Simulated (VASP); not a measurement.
# NaTlF2 (alpha-NaFeO2 type (invented)) (R-3m) in VASP: a series of runs

Runs on NaTlF2 (alpha-NaFeO2 type (invented)). Level: PBE. Tasks: single point, relaxation of the atoms.

Everything below comes from runs of VASP 6.6.1. Logs are shortened: lines on timing, memory, paths and dates and some standing lists are left out, and cuts for length are marked.

## (1) The cell of the first run

The structure is trigonal, space group R-3m (No. 166). The conventional cell has a = 3.599 Å, b = 3.599 Å, c = 18.808 Å, α = 90.00°, β = 90.00°, γ = 120.00°. Within 3.2 Å of Na (site symmetry -3m) lie 6 F at 2.44 Å. Within 3.8 Å of Tl (site symmetry -3m) lie 6 F at 2.79 Å and 6 Tl at 3.60 Å and 6 Na at 3.76 Å. F (site symmetry 3m) has 3 Na at 2.44 Å and 3 Tl at 2.79 Å and 3 F at 3.28 Å within 3.3 Å.

## (2) Single point, PBE (strain zz of +0.005, then relaxed in part)

INCAR

```
PREC = Accurate
ENCUT = 520
EDIFF = 1E-6
ISMEAR = 0
SIGMA = 0.01
LREAL = F
LASPH = T
NELM = 60
ALGO = Normal
ISIF = 2
LWAVE = F
LCHARG = F
GGA = PE
NBANDS = 25
```

KPOINTS

```
regular mesh
0
Gamma
  6 6 6
```

POSCAR

```
NaTlF2
1.0
    1.7997222304      1.0390701142      6.2692696832
   -1.7997222304      1.0390701142      6.2692696832
    0.0000000000     -2.0781402284      6.2692696832
Na Tl F
1 1 2
Direct
    1.0000000000      0.0000000000      0.0000000000
    0.5000000000      0.5000000000      0.5000000000
    0.2658535492      0.2658535492      0.2658535492
    0.7341464508      0.7341464508      0.7341464508
```

Potentials or basis: VASP PAW PBE potentials, release 64 (Na_pv, Tl_d, F).

Run with:

```console
> cat potpaw_PBE.64/Na_pv/POTCAR potpaw_PBE.64/Tl_d/POTCAR potpaw_PBE.64/F/POTCAR > POTCAR
> mpirun -np 1 vasp_std > vasp.out
```

OUTCAR:

```text
PREC = Accurate
   ENCUT = 520
   EDIFF = 1E-6
   ISMEAR = 0
   LREAL = F
   LASPH = T
   NELM = 60
   ISIF = 2
   GGA = PE

 ion  position               nearest neighbor table
   1  0.000  0.000  0.000-
   2  0.500  0.500  0.500-   3 2.79   3 2.79   4 2.79   4 2.79   3 2.79   4 2.79
   3  0.266  0.266  0.266-   2 2.79   2 2.79   2 2.79
   4  0.734  0.734  0.734-   2 2.79   2 2.79   2 2.79

  LATTYP: Found a trigonal (rhomboedric) cell.
 ALAT       =     6.6047262751
 COS(alpha) =     0.8514983391

  Lattice vectors:

 A1 = (   1.7997222304,   1.0390701142,   6.2692696832)
 A2 = (  -1.7997222304,   1.0390701142,   6.2692696832)
 A3 = (   0.0000000000,  -2.0781402284,   6.2692696832)

Analysis of symmetry for initial positions (statically):
=====================================================================
 Subroutine PRICEL returns:
 Original cell was already a primitive cell.

 Routine SETGRP: Setting up the symmetry group for a
 trigonal (rhombohedral) supercell.

 Subroutine GETGRP returns: Found 12 space group operations
 (whereof 12 operations were pure point group operations)
 out of a pool of 12 trial point group operations.

The static configuration has the point symmetry D_3d.

Analysis of symmetry for dynamics (positions and initial velocities):
=====================================================================
 Subroutine PRICEL returns:
 Original cell was already a primitive cell.

 Routine SETGRP: Setting up the symmetry group for a
 trigonal (rhombohedral) supercell.

 Subroutine GETGRP returns: Found 12 space group operations
 (whereof 12 operations were pure point group operations)
 out of a pool of 12 trial point group operations.

The dynamic configuration has the point symmetry D_3d.

 Subroutine INISYM returns: Found 12 space group operations
 (whereof 12 operations are pure point group operations),
 and found     1 'primitive' translations

----------------------------------------------------------------------------------------

                                     Primitive cell

  volume of cell :      70.3426

  direct lattice vectors                    reciprocal lattice vectors
     1.799722230  1.039070114  6.269269683     0.277820650  0.160399827  0.053169404
    -1.799722230  1.039070114  6.269269683    -0.277820650  0.160399827  0.053169404
[... 88 lines left out ...]
   NELM   =     60;   NELMIN=  2; NELMDL= -5     # of ELM steps
   EDIFF  = 0.1E-05   stopping-criterion for ELM
   LREAL  =      F    real-space projection
   EDIFFG = 0.1E-04   stopping-criterion for IOM
   NSW    =      0    number of steps for IOM
   IBRION =     -1    ionic relax: 0-MD 1-quasi-New 2-CG
   NFREE  =      0    steps in history (QN), initial steepest desc. (CG)
   ISIF   =      2    stress and relaxation
   ISYM   =      2    0-nonsym 1-usesym 2-fastsym
   POTIM  = 0.5000    time-step for ionic-motion
   TEBEG  =    0.0;   TEEND  =   0.0 temperature during run
   PSTRESS=    0.0 pullay stress
   NELECT =      34.0000    total number of electrons
   NUPDOWN=      -1.0000    fix difference up-down
   EMIN   =  10.00;   EMAX   =-10.00  energy-range for DOS
   EFERMI =   0.00;   METHOD = LEGACY
   ISMEAR =     0;   SIGMA  =   0.01  broadening in eV -4-tet -1-fermi 0-gaus
   EFERMI_NEDOS =   21; number of points for ismear=-14 and -15
   IALGO  =     38    algorithm
   IMIX   =      4    mixing-type and parameters
     AMIX     =   0.40;   BMIX     =  1.00
     AMIX_MAG =   1.60;   BMIX_MAG =  1.00
  volume/ion in A,a.u.               =      17.59       118.67
  Fermi-wavevector in a.u.,A,eV,Ry     =   1.284779  2.427879 22.458539  1.650656
  Thomas-Fermi vector in A             =   2.416952
   LORBIT       =      0    0 simple, 1 ext, 2 COOP (PROOUT), +10 PAW based schemes
   GGA     = PE    functional components
   LHFCALC =     F    Hartree Fock is set to
   AEXX    =    0.0000 exact exchange contribution
   IVDW    =     0    specifies the selected vdW correction
   LEPSILON=     F    determine dielectric tensor
   LRPA    =     F    only Hartree local field effects (RPA)
 non-spin polarized calculation
 Gauss-broadening in eV      SIGMA  =   0.01
  energy-cutoff  :      520.00
  volume of cell :       70.34
 maximum number of plane-waves:      1931
 NGX is ok and might be reduce to    50
   NGX = 25   NGY = 25   NGZ = 25

 number of electron      33.9999998 magnetization

 Free energy of the ion-electron system (eV)
  ---------------------------------------------------
  ext. energy  EPLUGINS =         0.00000000
  ---------------------------------------------------
  free energy    TOTEN  =       -15.87149517 eV

  energy without entropy =      -15.87149517  energy(sigma->0) =      -15.87149517

 E-fermi :   0.7507     XC(G=0):  -9.0780

 val. band max:        0.6639413845   @ k =  -0.1667   0.5000   0.1667
 cond. band min:       3.4914588238   @ k =   0.5000   0.5000   0.0000
 fundamental gap:      2.8275174393
 Fermi energy:         0.7506874580

 k-point     1 :       0.0000    0.0000    0.0000
  band No.  band energies     occupation
      1     -20.1295      2.00000
      2     -19.8641      2.00000
      3     -19.8641      2.00000
      4     -19.6074      2.00000
      5     -19.2697      2.00000
      6      -8.5575      2.00000
[... 661 lines left out ...]
     24      13.5977      0.00000
     25      15.7376      0.00000

 [... further k-points ...]

------------------------ aborting loop because EDIFF is reached ----------------------------------------

  FORCE on cell =-STRESS in cart. coord.  units (eV):
  Direction    XX          YY          ZZ          XY          YZ          ZX
  --------------------------------------------------------------------------------------
  -------------------------------------------------------------------------------------
  Total       -0.1355694     -0.1355694     -0.2249111      0.0000000      0.0000000      0.0000000
  in kB       -3.0878333     -3.0878333     -5.1227482      0.0000000      0.0000000      0.0000000
  external PRESSURE =      -3.7661383 kB  Pullay stress =       0.0000000 kB

 VOLUME and BASIS-vectors are now :
 -----------------------------------------------------------------------------
  energy-cutoff  :      520.00
  volume of cell :       70.34
      direct lattice vectors                 reciprocal lattice vectors
     1.799722230  1.039070114  6.269269683     0.277820650  0.160399827  0.053169404
    -1.799722230  1.039070114  6.269269683    -0.277820650  0.160399827  0.053169404
     0.000000000 -2.078140228  6.269269683     0.000000000 -0.320799654  0.053169404

 POSITION                                       TOTAL-FORCE (eV/Angst)
 -----------------------------------------------------------------------------------
      0.00000      0.00000      0.00000         0.000000     -0.000000      0.000000
      0.00000      0.00000      9.40390         0.000000      0.000000      0.000000
      0.00000      0.00000      5.00012         0.000000      0.000000     -0.002576
      0.00000      0.00000     13.80769         0.000000     -0.000000      0.002576
 -----------------------------------------------------------------------------------
    total drift:                                0.000000      0.000000     -0.000000

  FREE ENERGIE OF THE ION-ELECTRON SYSTEM (eV)
  ---------------------------------------------------
  free  energy   TOTEN  =       -15.8714951750 eV

  energy  without entropy=      -15.8714951750  energy(sigma->0) =      -15.87149517
```

stdout:

```text
POSCAR found type information on POSCAR NaTlF
 POSCAR found :  3 types and       4 ions
 scaLAPACK will be used
 LDA part: xc-table for (Slater+PW92), standard interpolation
 POSCAR, INCAR and KPOINTS ok, starting setup
 FFT: planning ... GRIDC
 FFT: planning ... GRID_SOFT
 FFT: planning ... GRID
 WAVECAR not read
 entering main loop
```

Run time: 67 s. Hardware: 1 thread of Intel Xeon Platinum 8559C (Emerald Rapids), shared host; peak memory 0.37 GiB.

Results:

```
Free energy            : -15.8715 eV
Pressure               : -0.4 GPa
Band gap on the k mesh : 2.83 eV (least direct gap 3.09 eV)
```

Forces on the atoms (eV/Å):
```
Na   0.000  0.000  0.000
Tl   0.000  0.000  0.000
F    0.000  0.000 -0.003
F    0.000  0.000  0.003
```

Stress tensor (GPa, compression positive):
```
-0.31  0.00  0.00
 0.00 -0.31  0.00
 0.00  0.00 -0.51
```

Caveat: the cell differs from its parent crystal (strain zz of +0.005, then relaxed in part); spin-orbit coupling is left out, which moves the levels of the heavy elements.

## (3) Relaxation of the atoms, PBE (strain zz of +0.005)

INCAR

```
SYSTEM = NaTlF2
PREC = Accurate ; ENCUT = 520
EDIFF = 1E-6 ; ISMEAR = 0
SIGMA = 0.01 ; LREAL = .FALSE.
LASPH = .TRUE. ; NELM = 60
ALGO = Normal ; ISIF = 2
LWAVE = .FALSE. ; LCHARG = .FALSE.
GGA = PE ; IBRION = 2
NSW = 50 ; EDIFFG = -0.002
```

KPOINTS

```
regular mesh
0
G
  6 6 6
  0 0 0
```

POSCAR: that of step 2 with these lines changed.

```diff
@@ -10,3 +10,3 @@
     0.5000000000      0.5000000000      0.5000000000
-    0.2658535492      0.2658535492      0.2658535492
-    0.7341464508      0.7341464508      0.7341464508
+    0.2659761071      0.2659761071      0.2659761071
+    0.7340238929      0.7340238929      0.7340238929
```

Potentials or basis: VASP PAW PBE potentials, release 64 (Na_pv, Tl_d, F).

Run with:

```console
> cat potpaw_PBE.64/Na_pv/POTCAR potpaw_PBE.64/Tl_d/POTCAR potpaw_PBE.64/F/POTCAR > POTCAR
> mpirun -np 1 vasp_std > vasp.out
```

It took 1.8 min on 1 thread of Intel Xeon Platinum 8559C (Emerald Rapids), shared host; peak memory 0.38 GiB.

The run converged. Its results:

```
Free energy               : -15.8715 eV
Energy gained by relaxing : 0.0 meV/atom
Ionic steps               : 3
Pressure after relaxing   : -0.4 GPa
Band gap on the k mesh    : 2.83 eV (least direct gap 3.09 eV)
```

Stress tensor (GPa, compression positive):
```
-0.31  0.00  0.00
 0.00 -0.31  0.00
 0.00  0.00 -0.52
```

Final structure:
```
Na Tl F
1.0
     1.79972    1.03907    6.26927
    -1.79972    1.03907    6.26927
     0.00000   -2.07814    6.26927
Na Tl F
1 1 2
Direct
  0.00000 0.00000 0.00000
  0.50000 0.50000 0.50000
  0.26583 0.26583 0.26583
  0.73417 0.73417 0.73417
```

Levels at points of the mesh, in eV from the valence-band top:
| k point | band 15 | band 16 | band 17 | band 18 | band 19 | band 20 |
| --- | --- | --- | --- | --- | --- | --- |
| (0.00, 0.00, 0.00) | -1.45 | -1.45 | -1.27 | 4.61 | 7.30 | 10.74 |
| (0.50, 0.00, 0.00) | -1.67 | -1.62 | -0.07 | 3.02 | 7.19 | 8.35 |
| (0.50, 0.50, 0.00) | -1.48 | -1.47 | -0.34 | 2.83 | 6.96 | 8.35 |
| (0.50, 0.50, 0.50) | -1.37 | -1.37 | -0.39 | 3.52 | 10.14 | 10.29 |

Caveat: the cell differs from its parent crystal (strain zz of +0.005); spin-orbit coupling is left out, which moves the levels of the heavy elements. A k mesh can miss the band edges.
